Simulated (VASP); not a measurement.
Method: PBE GGA, VASP's PBE PAW potentials (set 64) (plane waves; VASP).

A VASP calculation is set up with these files.

### INCAR
```
! general
SYSTEM  = FeO
PREC    = Accurate
ENCUT   = 400   ! plane-wave cut-off (eV)
LREAL   = .FALSE.   ! projection in real space or not
LASPH   = .TRUE.   ! aspherical one-centre terms

! electronic loop
EDIFF   = 1E-6   ! SCF stop (eV)
NELM    = 100
ALGO    = Normal   ! blocked Davidson
LMAXMIX = 4

! smearing
ISMEAR  = -1   ! Fermi-Dirac
SIGMA   = 0.1

! functional
GGA     = PE

! spin
ISPIN   = 2

! ions
ISIF    = 2   ! forces and stress, cell fixed

! output
LWAVE   = .FALSE.
LCHARG  = .FALSE.
LORBIT  = 11   ! lm-projected
```

**KPOINTS**
```
Automatic mesh
0
Gamma
18 18 18
0 0 0
```

File POSCAR:
```
FeO
1
    0.0000000000     2.1337720000     2.1337720000
    2.1337720000     0.0000000000     2.1337720000
    2.1337720000     2.1337720000     0.0000000000
Fe O
1 1
Direct
  0.0000000000   0.0000000000   0.0000000000
  0.5000000000   0.5000000000   0.5000000000
```

POTCAR, in this order: Fe O (PBE.64 set). Program: vasp_std. The INCAR's line for the spin-polarised start is left out here.

The resulting files:

OUTCAR:
```
 ion  position               nearest neighbor table
   1  0.000  0.000  0.000-   2 2.13   2 2.13   2 2.13   2 2.13   2 2.13   2 2.13
   2  0.500  0.500  0.500-   1 2.13   1 2.13   1 2.13   1 2.13   1 2.13   1 2.13
  LATTYP: Found a face centered cubic cell.
 ALAT       =     4.2675440000
 Subroutine PRICEL returns:
 Original cell was already a primitive cell.
 Subroutine GETGRP returns: Found 48 space group operations
The static configuration has the point symmetry O_h .
The dynamic configuration has the point symmetry O_h .
The overall configuration has the point symmetry O_h .
 Subroutine INISYM returns: Found 48 space group operations
 Subroutine IBZKPT returns following result:
 Found    195 irreducible k-points:

 Following reciprocal coordinates:
            Coordinates               Weight
  0.000000  0.000000  0.000000      1.000000
  0.055556  0.000000  0.000000      8.000000
  0.111111  0.000000  0.000000      8.000000
  0.166667  0.000000  0.000000      8.000000
  0.222222  0.000000  0.000000      8.000000
  0.277778  0.000000  0.000000      8.000000
  0.333333  0.000000  0.000000      8.000000
  0.388889  0.000000  0.000000      8.000000
...
```

OSZICAR:
```
       N       E                     dE             d eps       ncg     rms          rms(c)
DAV:   1     0.636030697061E+02    0.63603E+02   -0.64764E+03 10768   0.108E+03
DAV:   2    -0.134121645426E+02   -0.77015E+02   -0.66994E+02 10778   0.231E+02
DAV:   3    -0.176157534746E+02   -0.42036E+01   -0.41139E+01 11610   0.623E+01
DAV:   4    -0.176554050404E+02   -0.39652E-01   -0.39630E-01 11175   0.597E+00
DAV:   5    -0.176558102936E+02   -0.40525E-03   -0.40525E-03 11410   0.629E-01    0.162E+01
DAV:   6    -0.155489522810E+02    0.21069E+01   -0.20074E+01 12604   0.747E+01    0.186E+01
DAV:   7    -0.149763640459E+02    0.57259E+00   -0.35128E+00 12728   0.444E+01    0.950E+00
DAV:   8    -0.149771321664E+02   -0.76812E-03   -0.19049E-01 11934   0.596E+00    0.556E+00
DAV:   9    -0.149547443344E+02    0.22388E-01   -0.92626E-02 15973   0.589E+00    0.137E+00
DAV:  10    -0.149569740299E+02   -0.22297E-02   -0.22772E-02 14362   0.359E+00    0.220E-01
DAV:  11    -0.149569425059E+02    0.31524E-04   -0.42148E-03 14947   0.910E-01    0.863E-02
DAV:  12    -0.149569657249E+02   -0.23219E-04   -0.12975E-04 11701   0.141E-01    0.484E-02
DAV:  13    -0.149569803637E+02   -0.14639E-04   -0.47429E-05 13151   0.938E-02    0.180E-02
DAV:  14    -0.149569817499E+02   -0.13862E-05   -0.63790E-06 11727   0.282E-02    0.832E-03
DAV:  15    -0.149569810692E+02    0.68071E-06   -0.33393E-07  5150   0.951E-03
   1 F= -.14956981E+02 E0= -.14933888E+02  d E =-.461853E-01  mag=     3.9911
```

OUTCAR:
```
------------------------ aborting loop because EDIFF is reached ----------------------------------------
  FORCE on cell =-STRESS in cart. coord.  units (eV):
  Direction    XX          YY          ZZ          XY          YZ          ZX
  --------------------------------------------------------------------------------------
  Total        0.0481373      0.0481373      0.0481373      0.0000000      0.0000000      0.0000000
  in kB        3.9693436      3.9693436      3.9693436      0.0000000      0.0000000      0.0000000
  external PRESSURE =       3.9693436 kB  Pullay stress =       0.0000000 kB
  volume of cell :       19.43
      direct lattice vectors                 reciprocal lattice vectors
     0.000000000  2.133772000  2.133772000    -0.234326817  0.234326817  0.234326817
     2.133772000  0.000000000  2.133772000     0.234326817 -0.234326817  0.234326817
     2.133772000  2.133772000  0.000000000     0.234326817  0.234326817 -0.234326817
 POSITION                                       TOTAL-FORCE (eV/Angst)
 -----------------------------------------------------------------------------------
      0.00000      0.00000      0.00000         0.000000      0.000000      0.000000
      2.13377      2.13377      2.13377        -0.000000     -0.000000     -0.000000
 -----------------------------------------------------------------------------------
    total drift:                                0.000000      0.000000      0.000000
  FREE ENERGIE OF THE ION-ELECTRON SYSTEM (eV)
  ---------------------------------------------------
  free  energy   TOTEN  =       -14.9569810692 eV

  energy  without entropy=      -14.9107957195  energy(sigma->0) =      -14.93388839

 total charge

# of ion       s       p       d       tot
------------------------------------------
    1        0.296   0.379   6.108   6.782
    2        1.582   3.468   0.000   5.049
--------------------------------------------------
tot          1.878   3.847   6.108  11.832

 magnetization (x)

# of ion       s       p       d       tot
------------------------------------------
    1        0.027   0.022   3.558   3.607
    2        0.032   0.275   0.000   0.306
--------------------------------------------------
tot          0.059   0.297   3.558   3.914
```
(Selected blocks of OUTCAR.)

At this cut-off the stress carries a Pulay error, which pulls relaxed volumes low. The run has a spin-polarised start. Other spin orders were not tried in this run.

The structure comes from a computed database's FeO entry; how it stands against other phases isn't given here. The cell was not relaxed at this level.
